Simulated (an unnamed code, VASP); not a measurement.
# Te2Mo in two plane-wave programs, part 3 of 3

Aim: how closely do two programs agree when they are given the same cell, functional and k mesh? The cell is taken from a series of runs on this material, whose earlier steps may have relaxed, scaled, displaced or heated it; both programs get it as it stands.

VASP 6.6.1 and the unnamed code.

So far: Starting point; the unnamed code: zone-centre phonons, PBEsol, pair 1; VASP: zone-centre phonons, PBEsol, pair 1; Differences.

### 5. The unnamed code: zone-centre phonons, PBEsol, pair 2

Level of this step: the unnamed code beside VASP: Kohn-Sham DFT, plane waves, PBEsol (unnamed code).

Second derivatives magnify differences that forces hide, and they need a tight electronic threshold.

The cell is taken from a series of runs on this material, whose earlier steps may have relaxed, scaled, displaced or heated it; both programs get it as it stands.

The input, input.yaml:

```yaml
crystal:
  lattice:
    - [3.4909760873, 0.0, 0.0]
    - [-1.7454880436, 2.9628084962, 0.0]
    - [0.0, 0.0, 31.0]
  atoms:
    - { symbol: Mo, position: [0.3321974852, 0.6643949705, 0.3225806452] }
    - { symbol: Te, position: [0.6672345907, 0.3344691814, 0.381193912] }
    - { symbol: Te, position: [0.6672345907, 0.3344691814, 0.2639673784] }
  periodic: [true, true, false]
kpoints:
  mp_grid: { grid: [9, 9, 1] }
hamiltonian:
  xc: pbesol
  pseudopotentials: { kind: paw, paw: { folder: soft_1 }, xc_functional: pbe }
scf:
  occupations: { method: fixed }
output:
  eigenvalues: true
phonons:
  method: dfpt
```

The run is started by

```bash
dft run input.yaml --threads 4 --pin off --max-ram 16384MiB --backend cpu --events-out ev --progress --plain --runs-dir out
```

Numbers of over 12 decimals in the logs are rounded to 6 here.

The program printed:

```text
[...]
Crystal: 3 atoms, lattice volume = 320.636 Å³
Basis set: ecut = 420 eV, 6243 PW (Γ), exchange–correlation on 48×48×432 points (8 copies of the dense FFT grid, shifted against one another)
Bands: 28, of which v1, the nominal top of the filled ones, is band 23 counted from 1 (22 counted from 0)
Symmetry: 4 space group operations
[...]
k-point 24: bands = [... 19 lower, -7.8285, -7.2556, -6.1823, -5.1997, -3.5474, -3.0537, -2.7411, -1.2385, ... 1 higher]
  ° read free of the cell's end (the report's vacuum.weakly_bound_levels)
[...]
ASR residual: 3.205e-4 → 0.000e0 eV/Å²; symmetrization residual: 4.619e-5 eV/Å²
[...]
ASR residual per site (eV/Å²): 1.50e-4 3.20e-4 2.99e-4
  Γ frequencies (cm⁻¹): 0.00 0.00 0.00 118.27 118.63 173.42 238.12 240.27 296.27
[...]
[key lines of the parts left out:]
SCF converged after 13 iterations
Free energy (F): -18701.472752 eV
Fermi energy:    -4.883683 eV
```

Run time: 69 s. Hardware: 4 threads of Arm Neoverse V1, shared host; peak memory 1.2 GiB.

### 6. VASP: zone-centre phonons, PBEsol, pair 2

The same cell, functional and mesh now go to VASP, with its own data sets.

The input, INCAR:

```
SYSTEM = Te2Mo
PREC = Accurate
ENCUT = 500
EDIFF = 1E-08
NELM = 120
ISMEAR = 0
SIGMA = 0.01
LREAL = .FALSE.
ALGO = Normal
GGA = PS
NBANDS = 19
LASPH = .TRUE.
LORBIT = 11
LWAVE = .FALSE.
LCHARG = .FALSE.
ISIF = 2
IBRION = 8
GGA_COMPAT = .FALSE.
EFERMI = MIDGAP
NELMDL = -8
KPAR = 2
```

The input, POSCAR:

```
Te2Mo
1.0
    3.4909760873      0.0000000000      0.0000000000
   -1.7454880436      2.9628084962      0.0000000000
    0.0000000000      0.0000000000     31.0000000000
Mo Te
1 2
Direct
    0.3321974852      0.6643949705      0.3225806452
    0.6672345906      0.3344691814      0.3811939120
    0.6672345906      0.3344691814      0.2639673784
```

The input, KPOINTS:

```
Automatic mesh
0
Gamma
9 9 1
0 0 0
```

PAW data sets: Mo_sv and Te (PBE family, release 64).

The run is started by

```bash
mpirun -np 2 vasp_std
```

The program printed:

```text
[banner, memory and clock lines left out]
running    2 mpi-ranks, on    1 nodes
[...]
[... a notice as in an earlier step ...]

 LDA part: xc-table for (Slater+PW92), standard interpolation
 POSCAR, INCAR and KPOINTS ok, starting setup
[...]
entering main loop
       N       E                     dE             d eps       ncg     rms          rms(c)
DAV:   1     0.129737696559E+03    0.12974E+03   -0.11966E+04  1350   0.967E+02
DAV:   2    -0.967211644255E+01   -0.13941E+03   -0.13701E+03  1329   0.191E+02
DAV:   3    -0.201593971727E+02   -0.10487E+02   -0.10419E+02  1376   0.468E+01
DAV:   4    -0.203624154377E+02   -0.20302E+00   -0.20246E+00  1341   0.670E+00
[...]
DAV:  28    -0.196011493544E+02   -0.14227E-06    0.23909E-09   814   0.861E-05    0.890E-05
DAV:  29    -0.196011494193E+02   -0.64990E-07    0.21866E-09   697   0.137E-04    0.694E-05
DAV:  30    -0.196011494257E+02   -0.63737E-08    0.29553E-09   636   0.364E-05
   1 F= -.19601149E+02 E0= -.19601149E+02  d E =0.000000E+00
[...]
RMM:  10    -0.360938465101E-01    0.87569E-07    0.41517E-08  1816   0.698E-05    0.165E-05
RMM:  11    -0.360938186979E-01    0.27812E-07    0.12285E-08  1733   0.261E-05    0.539E-06
RMM:  12    -0.360938117260E-01    0.69719E-08   -0.11196E-08  1767   0.179E-05    0.211E-06
 first order change of Fermi-energy   0.93337E-02
 force on displaced ion       2 direction 2 :  -0.000  -7.008  -0.199
 Linear response progress:
  Degree of freedom:   6/  6
       N       E                     dE             d eps       ncg     rms          rms(c)
RMM:   1    -0.927683614983E-01   -0.92768E-01    0.22389E-02  2327   0.112E+00
RMM:   2    -0.881593222978E-01    0.46090E-02   -0.60930E-03  1647   0.348E-01    0.198E-01
RMM:   3    -0.880513699396E-01    0.10795E-03   -0.10448E-03  1515   0.175E-01    0.190E-01
RMM:   4    -0.879867031365E-01    0.64667E-04   -0.15823E-04  1487   0.734E-02    0.127E-01
[...]
RMM:  19    -0.880273277984E-01   -0.29103E-07   -0.59741E-08  1775   0.507E-05    0.356E-05
RMM:  20    -0.880273396911E-01   -0.11893E-07   -0.31445E-08  1776   0.408E-05    0.165E-05
RMM:  21    -0.880273391161E-01    0.57502E-09   -0.67429E-08  1667   0.284E-05    0.711E-06
 first order change of Fermi-energy   0.96947E+00
 force on displaced ion       2 direction 3 :  -0.000  -0.200 -12.773
 Linear response finished
```

OUTCAR, selected parts (step 6):

```text
  Total        0.3180164      1.3193925      0.1012063      0.0000000      0.0000000      0.0000000
  in kB        1.5890880      6.5928388      0.5057153      0.0000000      0.0000000      0.0000000
  external PRESSURE =       2.8958807 kB  Pullay stress =       0.0000000 kB

 POSITION                                       TOTAL-FORCE (eV/Angst)
 -----------------------------------------------------------------------------------
     -0.00000      1.96848     10.00000        -0.000000     -0.000656      0.000000
      1.74549      0.99097     11.81701         0.000000      0.000328      0.030381
      1.74549      0.99097      8.18299         0.000000      0.000328     -0.030381
 -----------------------------------------------------------------------------------
    total drift:                                0.000000     -0.000303     -0.000000

[... 1 part as in an earlier step ...]

[... 1 further part left out ...]
```

### 7. Side by side

What differs besides the data sets and the points named for the pairs above, as far as they apply: the data sets hold 46 valence electrons in the unnamed code (on its PAW soft_1 files) and 26 in VASP. Total energies have different zeros and are not compared.

Compared:

```
             quantity  unnamed  VASP  difference
optical mode 1 (cm⁻¹)   118.3  118.3     -0.04 %
optical mode 2 (cm⁻¹)   118.6  118.7     -0.04 %
optical mode 3 (cm⁻¹)   173.4  174.0     -0.35 %
optical mode 4 (cm⁻¹)   238.1  238.1     +0.01 %
optical mode 5 (cm⁻¹)   240.3  240.3     -0.01 %
optical mode 6 (cm⁻¹)   296.3  297.2     -0.31 %
```

Modes are paired by rising frequency, not by their patterns, so a pair may set unlike modes beside each other; they are those without the splitting of longitudinal modes. Where the cell holds vacuum, a pressure given here is an average over it and none of the material.

### 8. The unnamed code: zone-centre phonons, PBEsol, pair 3

Second derivatives magnify differences that forces hide, and they need a tight electronic threshold.

The cell is taken from a series of runs on this material, whose earlier steps may have relaxed, scaled, displaced or heated it; both programs get it as it stands.

input.yaml, the sections that differ from step 5:

```yaml
crystal:
  lattice:
    - [3.4560663264, 0.0, 0.0]
    - [-1.7280331632, 3.0232739756, 0.0]
    - [0.0, 0.0, 31.0]
  atoms:
    - { symbol: Mo, position: [0.3338743585, 0.667748717, 0.3225806452] }
    - { symbol: Te, position: [0.6663961541, 0.3327923082, 0.380973862] }
    - { symbol: Te, position: [0.6663961541, 0.3327923082, 0.2641874283] }
  periodic: [true, true, false]
# kpoints, hamiltonian, scf, output, phonons: as in step 5
```

The run is started by

```bash
dft run input.yaml --threads 4 --pin off --max-ram 16384MiB --backend cpu --events-out ev --progress --plain --runs-dir out
```

The program printed:

```text
[...]
Crystal: 3 atoms, lattice volume = 323.908 Å³
Basis set: ecut = 420 eV, 6301 PW (Γ), exchange–correlation on 48×48×432 points (8 copies of the dense FFT grid, shifted against one another)
Bands: 28, of which v1, the nominal top of the filled ones, is band 23 counted from 1 (22 counted from 0)
Symmetry: 4 space group operations
[...]
k-point 24: bands = [... 19 lower, -7.8268, -7.1797, -6.1332, -5.3111, -3.5700, -2.9729, -2.7992, -1.2232, ... 1 higher]
  ° read free of the cell's end (the report's vacuum.weakly_bound_levels)
[...]
ASR residual: 1.560e-4 → 0.000e0 eV/Å²; symmetrization residual: 4.733e-5 eV/Å²
[...]
ASR residual per site (eV/Å²): 1.56e-4 4.50e-5 4.98e-5
  Γ frequencies (cm⁻¹): 0.00 0.00 0.00 118.23 118.45 173.40 238.25 239.28 295.82
[...]
[key lines of the parts left out:]
SCF converged after 13 iterations
Free energy (F): -18701.482292 eV
Fermi energy:    -4.905177 eV
```

Wall time 69 s (4 threads of Arm Neoverse V1, shared host); peak memory 1.2 GiB.

### 9. VASP: zone-centre phonons, PBEsol, pair 3

The same cell, functional and mesh now go to VASP, with its own data sets.

INCAR is that of step 6.

The input, POSCAR:

```
Te2Mo
1.0
    3.4560663264      0.0000000000      0.0000000000
   -1.7280331632      3.0232739756      0.0000000000
    0.0000000000      0.0000000000     31.0000000000
Mo Te
1 2
Direct
    0.3338743585      0.6677487170      0.3225806452
    0.6663961541      0.3327923082      0.3809738620
    0.6663961541      0.3327923082      0.2641874283
```

KPOINTS is that of step 6.

The run is started by

```bash
mpirun -np 2 vasp_std
```

The program printed:

```text
[... set-up lines as in an earlier step ...]
 entering main loop
       N       E                     dE             d eps       ncg     rms          rms(c)
DAV:   1     0.129445338217E+03    0.12945E+03   -0.11951E+04  1350   0.964E+02
DAV:   2    -0.941527577319E+01   -0.13886E+03   -0.13596E+03  1344   0.193E+02
DAV:   3    -0.201588843625E+02   -0.10744E+02   -0.10662E+02  1355   0.470E+01
DAV:   4    -0.203736721641E+02   -0.21479E+00   -0.21422E+00  1410   0.676E+00
[...]
DAV:  28    -0.196108485385E+02   -0.90273E-07    0.27734E-09   720   0.614E-05    0.712E-05
DAV:  29    -0.196108485949E+02   -0.56466E-07    0.25773E-09   733   0.917E-05    0.424E-05
DAV:  30    -0.196108486027E+02   -0.77453E-08    0.30100E-09   632   0.237E-05
   1 F= -.19610849E+02 E0= -.19610849E+02  d E =0.000000E+00
 Linear response reoptimize wavefunctions to high precision
DAV:   1    -0.196108486069E+02   -0.42155E-08    0.30125E-09   682   0.192E-05
DAV:   2    -0.196108486069E+02    0.52751E-10    0.30349E-09   634   0.489E-06
[...]
RMM:  10    -0.367860768618E-01    0.12074E-06    0.10040E-10  1756   0.632E-05    0.113E-05
RMM:  11    -0.367860524016E-01    0.24460E-07    0.10523E-08  1736   0.344E-05    0.515E-06
RMM:  12    -0.367860485398E-01    0.38618E-08    0.30436E-08  1771   0.201E-05    0.361E-06
 first order change of Fermi-energy  -0.59116E-02
 force on displaced ion       2 direction 2 :  -0.000  -6.922   0.096
 Linear response progress:
  Degree of freedom:   6/  6
       N       E                     dE             d eps       ncg     rms          rms(c)
RMM:   1    -0.921820507631E-01   -0.92182E-01    0.21981E-02  2319   0.112E+00
RMM:   2    -0.875816465588E-01    0.46004E-02   -0.60576E-03  1635   0.346E-01    0.196E-01
RMM:   3    -0.874722891492E-01    0.10936E-03   -0.10372E-03  1510   0.175E-01    0.187E-01
RMM:   4    -0.874076064745E-01    0.64683E-04   -0.15051E-04  1488   0.729E-02    0.126E-01
[...]
RMM:  15    -0.874465002840E-01   -0.19639E-06   -0.10962E-07  1695   0.105E-04    0.361E-04
RMM:  16    -0.874467661476E-01   -0.26586E-06   -0.27000E-08  1778   0.214E-04    0.115E-04
RMM:  17    -0.874467723953E-01   -0.62477E-08    0.15779E-08  1772   0.926E-05    0.350E-05
 first order change of Fermi-energy   0.11726E+01
 force on displaced ion       2 direction 3 :  -0.000   0.097 -12.753
 Linear response finished
```

Parts of OUTCAR (step 9):

```text
  Total        0.6738144      0.1729333      0.1015488      0.0000000      0.0000000      0.0000000
  in kB        3.3329563      0.8553972      0.5023011      0.0000000      0.0000000      0.0000000
  external PRESSURE =       1.5635515 kB  Pullay stress =       0.0000000 kB

 POSITION                                       TOTAL-FORCE (eV/Angst)
 -----------------------------------------------------------------------------------
     -0.00000      2.01879     10.00000        -0.000000      0.000470      0.000000
      1.72803      1.00612     11.81019         0.000000     -0.000235      0.030583
      1.72803      1.00612      8.18981         0.000000     -0.000235     -0.030583
 -----------------------------------------------------------------------------------
    total drift:                               -0.000000     -0.000084      0.000003

[... 1 part as in an earlier step ...]

[... 1 further part left out ...]
```

### 10. Comparison

What differs besides the data sets and the points named for the pairs above, as far as they apply: the data sets hold 46 valence electrons in the unnamed code (on its PAW soft_1 files) and 26 in VASP. Total energies have different zeros and are not compared.

Compared:

```
             quantity  unnamed  VASP  difference
optical mode 1 (cm⁻¹)   118.2  118.3     -0.03 %
optical mode 2 (cm⁻¹)   118.5  118.5     -0.04 %
optical mode 3 (cm⁻¹)   173.4  174.0     -0.37 %
optical mode 4 (cm⁻¹)   238.2  238.3     +0.00 %
optical mode 5 (cm⁻¹)   239.3  239.3     +0.00 %
optical mode 6 (cm⁻¹)   295.8  296.7     -0.29 %
```

Modes are paired by rising frequency, not by their patterns, so a pair may set unlike modes beside each other; they are those without the splitting of longitudinal modes. Where the cell holds vacuum, a pressure given here is an average over it and none of the material.

### 11. What came out

| Item | Value |
| --- | --- |
| r.m.s. difference of the optical zone-centre modes, each program's sorted by frequency (zone-centre phonons, PBEsol, pair 1) | 0.45 cm⁻¹ |
| r.m.s. difference of the optical zone-centre modes, each program's sorted by frequency (zone-centre phonons, PBEsol, pair 2) | 0.45 cm⁻¹ |
| r.m.s. difference of the optical zone-centre modes, each program's sorted by frequency (zone-centre phonons, PBEsol, pair 3) | 0.44 cm⁻¹ |

**Reading.** The r.m.s. difference of the optical zone-centre modes, each program's sorted by frequency is 0.45 cm⁻¹ (zone-centre phonons, PBEsol, pair 1). The data sets hold unlike numbers of valence electrons (46 in the unnamed code and 26 in VASP), so part of the differences may come from the potentials. How closely two codes agree says nothing of how well the functional describes the real material.

[Lines on the potential files, build, host, timing and source positions are cut from VASP's logs without a mark.]

[Logs are printed without paths, hosts, clocks, repeated set-up lines and the standing remarks that a program may print on its own settings, such as how far it seeks lower states.]

[Hosts, paths, dates, database ids (printed as entryN), source tags and the programs' standing remarks are cut or masked in the printed files.]

[VASP runs that did not converge can be left out without a line of their own.]
